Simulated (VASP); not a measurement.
Level of theory: PBEsol GGA, VASP's PBE PAW potentials (set 64) (plane waves; VASP).

VASP input:

KPOINTS:
```
kpoints
0
gamma
 4 4 4
```

INCAR:
```
ALGO=Normal
EDIFF=1E-6
EDIFFG=-0.02
ENCUT=520
GGA=PS
IBRION=2
ISIF=3
ISMEAR=0
LASPH=.TRUE.
LCHARG=.FALSE.
LMAXMIX=4
LREAL=.FALSE.
LWAVE=.FALSE.
NELM=100
NSW=60
PREC=Accurate
SIGMA=0.05
SYSTEM=TlF
```

File POSCAR:
```
TlF
1.0
  5.0926946376   0.0000000000   0.0000000000
  0.0000000000   5.4216394787   0.0000000000
  0.0000000000   0.0000000000   6.0955735246
Tl F
4 4
Cartesian
  1.2731736594   2.7607184662   1.5608927554
  3.8195209782   5.3717407518   1.5608927554
  1.2731736594   0.0498987269   4.5346807692
  3.8195209782   2.6609210125   4.5346807692
  1.2731736594   3.0535916542   5.2292097339
  3.8195209782   5.0788675639   5.2292097339
  1.2731736594   0.3427719148   0.8663637907
  3.8195209782   2.3680478245   0.8663637907
```

POTCAR, in this order: Tl_d F (PBE.64 set). Program: vasp_std.

Output

### OSZICAR
```
       N       E                     dE             d eps       ncg     rms          rms(c)
DAV:   1     0.571407579953E+03    0.57141E+03   -0.43963E+04  2608   0.159E+03
DAV:   2     0.163574609311E+01   -0.56977E+03   -0.54525E+03  2960   0.380E+02
DAV:   3    -0.351062306370E+02   -0.36742E+02   -0.36353E+02  2960   0.841E+01
DAV:   4    -0.355521438931E+02   -0.44591E+00   -0.44577E+00  2704   0.980E+00
DAV:   5    -0.355569378962E+02   -0.47940E-02   -0.47937E-02  2920   0.101E+00    0.116E+01
DAV:   6    -0.317113539135E+02    0.38456E+01   -0.15343E+01  2784   0.258E+01    0.724E+00
DAV:   7    -0.317393364238E+02   -0.27983E-01   -0.21543E+00  2696   0.635E+00    0.406E+00
DAV:   8    -0.316769598851E+02    0.62377E-01   -0.42588E-01  2768   0.360E+00    0.991E-01
DAV:   9    -0.316554215821E+02    0.21538E-01   -0.73414E-02  3064   0.164E+00    0.205E-01
DAV:  10    -0.316574882093E+02   -0.20666E-02   -0.12057E-02  2632   0.438E-01    0.646E-02
DAV:  11    -0.316575001596E+02   -0.11950E-04   -0.82724E-04  2968   0.150E-01    0.443E-02
DAV:  12    -0.316574837319E+02    0.16428E-04   -0.10751E-04  2824   0.547E-02    0.294E-02
DAV:  13    -0.316574814739E+02    0.22580E-05   -0.34510E-05  2832   0.289E-02    0.157E-02
DAV:  14    -0.316574794414E+02    0.20325E-05   -0.98987E-06  2784   0.167E-02    0.449E-03
DAV:  15    -0.316574796234E+02   -0.18199E-06   -0.78345E-07  1520   0.596E-03
   1 F= -.31657480E+02 E0= -.31657480E+02  d E =-.316575E+02
       N       E                     dE             d eps       ncg     rms          rms(c)
DAV:   1    -0.316618268203E+02   -0.43474E-02   -0.22857E-01  2616   0.229E+00    0.430E-01
DAV:   2    -0.316585326558E+02    0.32942E-02   -0.13046E-02  2832   0.667E-01    0.104E-01
DAV:   3    -0.316581939281E+02    0.33873E-03   -0.75568E-04  2696   0.173E-01    0.718E-02
DAV:   4    -0.316581244376E+02    0.69491E-04   -0.18869E-04  2888   0.810E-02    0.482E-02
DAV:   5    -0.316581253416E+02   -0.90398E-06   -0.61349E-05  2776   0.481E-02    0.183E-02
DAV:   6    -0.316581187304E+02    0.66112E-05   -0.22952E-05  2952   0.298E-02    0.200E-03
DAV:   7    -0.316581192647E+02   -0.53422E-06   -0.24977E-06  1952   0.654E-03
   2 F= -.31658119E+02 E0= -.31658119E+02  d E =-.639641E-03
       N       E                     dE             d eps       ncg     rms          rms(c)
DAV:   1    -0.316928937164E+02   -0.34775E-01   -0.20538E+00  2616   0.685E+00    0.129E+00
DAV:   2    -0.316631547937E+02    0.29739E-01   -0.11820E-01  2824   0.200E+00    0.312E-01
DAV:   3    -0.316600943225E+02    0.30605E-02   -0.68347E-03  2704   0.521E-01    0.215E-01
DAV:   4    -0.316594538319E+02    0.64049E-03   -0.17105E-03  2856   0.244E-01    0.144E-01
DAV:   5    -0.316594410182E+02    0.12814E-04   -0.56916E-04  2776   0.146E-01    0.561E-02
DAV:   6    -0.316593806780E+02    0.60340E-04   -0.21046E-04  2960   0.902E-02    0.622E-03
DAV:   7    -0.316593839134E+02   -0.32354E-05   -0.23789E-05  2624   0.201E-02    0.356E-03
DAV:   8    -0.316593840158E+02   -0.10243E-06   -0.78799E-07  1496   0.503E-03
   3 F= -.31659384E+02 E0= -.31659384E+02  d E =-.190439E-02
       N       E                     dE             d eps       ncg     rms          rms(c)
DAV:   1    -0.317939782711E+02   -0.13459E+00   -0.81967E+00  2600   0.137E+01    0.258E+00
DAV:   2    -0.316739188801E+02    0.12006E+00   -0.47847E-01  2824   0.402E+00    0.627E-01
DAV:   3    -0.316615610636E+02    0.12358E-01   -0.27625E-02  2688   0.106E+00    0.429E-01
DAV:   4    -0.316589806216E+02    0.25804E-02   -0.69470E-03  2832   0.492E-01    0.289E-01
DAV:   5    -0.316589097622E+02    0.70859E-04   -0.23634E-03  2792   0.298E-01    0.115E-01
DAV:   6    -0.316586610768E+02    0.24869E-03   -0.85807E-04  2984   0.183E-01    0.131E-02
DAV:   7    -0.316586724167E+02   -0.11340E-04   -0.10115E-04  2608   0.416E-02    0.676E-03
DAV:   8    -0.316586728545E+02   -0.43784E-06   -0.35022E-06  2280   0.975E-03
   4 F= -.31658673E+02 E0= -.31658673E+02  d E =-.119323E-02
       N       E                     dE             d eps       ncg     rms          rms(c)
DAV:   1    -0.317173175451E+02   -0.58645E-01   -0.35784E+00  2600   0.910E+00    0.170E+00
DAV:   2    -0.316662635626E+02    0.51054E-01   -0.20017E-01  2824   0.263E+00    0.415E-01
DAV:   3    -0.316609220323E+02    0.53415E-02   -0.11755E-02  2672   0.677E-01    0.293E-01
DAV:   4    -0.316597718231E+02    0.11502E-02   -0.29308E-03  2880   0.320E-01    0.195E-01
DAV:   5    -0.316597100939E+02    0.61729E-04   -0.89912E-04  2792   0.185E-01    0.694E-02
DAV:   6    -0.316596169304E+02    0.93163E-04   -0.33956E-04  2968   0.115E-01    0.731E-03
DAV:   7    -0.316596199349E+02   -0.30045E-05   -0.35926E-05  2608   0.249E-02    0.495E-03
DAV:   8    -0.316596199430E+02   -0.80363E-08   -0.13289E-06  1712   0.652E-03
   5 F= -.31659620E+02 E0= -.31659620E+02  d E =-.214032E-02
       N       E                     dE             d eps       ncg     rms          rms(c)
DAV:   1    -0.316597331626E+02   -0.11323E-03   -0.46242E-01  2592   0.250E+00    0.714E-02
DAV:   2    -0.316601259759E+02   -0.39281E-03   -0.43901E-03  2912   0.378E-01    0.345E-02
DAV:   3    -0.316601224774E+02    0.34986E-05   -0.80936E-05  2688   0.486E-02    0.210E-02
DAV:   4    -0.316601192499E+02    0.32274E-05   -0.58030E-06  2840   0.150E-02    0.634E-03
DAV:   5    -0.316601192434E+02    0.65047E-08   -0.13152E-06  1536   0.602E-03
   6 F= -.31660119E+02 E0= -.31660119E+02  d E =-.499300E-03
```

### OUTCAR
```
------------------------ aborting loop because EDIFF is reached ----------------------------------------
  FORCE on cell =-STRESS in cart. coord.  units (eV):
  Direction    XX          YY          ZZ          XY          YZ          ZX
  --------------------------------------------------------------------------------------
  Total        0.1110559     -0.0732097      0.0040398      0.0000000      0.0000000      0.0000000
  in kB        1.0694018     -0.7049655      0.0389010      0.0000000      0.0000000      0.0000000
  external PRESSURE =       0.1344457 kB  Pullay stress =       0.0000000 kB
  volume of cell :      166.38
      direct lattice vectors                 reciprocal lattice vectors
     5.061549587 -0.000000000  0.000000000     0.197567955  0.000000000  0.000000000
     0.000000000  5.423665272  0.000000000     0.000000000  0.184377160  0.000000000
     0.000000000  0.000000000  6.060868241     0.000000000  0.000000000  0.164992862
 POSITION                                       TOTAL-FORCE (eV/Angst)
 -----------------------------------------------------------------------------------
      1.26539      2.77185      1.56567         0.000000      0.000741      0.018909
      3.79616      5.36365      1.56567         0.000000     -0.000741      0.018909
      1.26539      0.06002      4.49520         0.000000      0.000741     -0.018909
      3.79616      2.65182      4.49520        -0.000000     -0.000741     -0.018909
      1.26539      3.05452      5.20094        -0.000000      0.015638     -0.006986
      3.79616      5.08097      5.20094        -0.000000     -0.015638     -0.006986
      1.26539      0.34269      0.85993        -0.000000      0.015638      0.006986
      3.79616      2.36914      0.85993        -0.000000     -0.015638      0.006986
 -----------------------------------------------------------------------------------
    total drift:                                0.000000      0.000000     -0.000000
  FREE ENERGIE OF THE ION-ELECTRON SYSTEM (eV)
  ---------------------------------------------------
  free  energy   TOTEN  =       -31.6601192434 eV

  energy  without entropy=      -31.6601192434  energy(sigma->0) =      -31.66011924

 reached required accuracy - stopping structural energy minimisation
```
(Selected blocks of OUTCAR.)

CONTCAR:
```
TlF
   1.00000000000000
     5.0615495866674101   -0.0000000000000000    0.0000000000000000
     0.0000000000000000    5.4236652719890683    0.0000000000000000
     0.0000000000000000    0.0000000000000000    6.0608682407116667
  Tl              F
     4     4
Direct
     0.2500000000000000    0.5110658078771007    0.2583243106403558
     0.7500000000000000    0.9889341921228993    0.2583243106403558
     0.2500000000000000    0.0110658078771008    0.7416756893596441
     0.7500000000000000    0.4889341921228991    0.7416756893596441
     0.2500000000000000    0.5631843161435557    0.8581184051513382
     0.7500000000000000    0.9368156838564443    0.8581184051513382
     0.2500000000000000    0.0631843161435557    0.1418815948486618
     0.7500000000000000    0.4368156838564443    0.1418815948486618
```

The compound is TlF in the sg57 structure. This run relaxes it. Symmetry was kept, so distortions that lower it aren't found. The start is the result of an earlier pass.
